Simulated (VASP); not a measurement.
Level of theory: PBE GGA, VASP's PBE PAW potentials (set 64) (plane waves; VASP 6.6.1).

The input files of a VASP run:

### KPOINTS
```
Automatic
0
G
12 12 8
```

**POSCAR**
```
Sc
1
    1.6728721320    -2.8809143506     0.0000000000
    1.6441459139     2.8643292604     0.0000000000
    0.0000000000     0.0000000000     5.1621778764
Sc
2
Direct
  0.3333330000   0.6666670000   0.2500000000
  0.6666670000   0.3333330000   0.7500000000
```

### INCAR
```
ALGO = Normal
EDIFF = 1E-7
EDIFFG = -0.01
ENCUT = 480
GGA = PE
IBRION = 2
ISIF = 2
ISMEAR = 1
LASPH = T
LCHARG = F
LMAXMIX = 4
LREAL = F
LWAVE = F
NELM = 100
NSW = 30
PREC = Accurate
SIGMA = 0.1
SYSTEM = Sc
```

POTCAR, in this order: Sc_sv (PBE.64 set). Program: vasp_std.

What will the output report for the number of irreducible k-points (NKPTS), number of bands (NBANDS), largest plane-wave count, number of space-group operations, FFT grid (NGX, NGY, NGZ)?

```
Property                                      Result
--------------------------------------  ------------
number of irreducible k-points (NKPTS)           370
number of bands (NBANDS)                          15
largest plane-wave count                        1190
number of space-group operations                   4
FFT grid (NGX, NGY, NGZ)                24 × 24 × 40
```

The compound is Sc in the hcp structure. This cell was strained or had an atom moved on purpose. Symmetry was kept, so distortions that lower it aren't found.
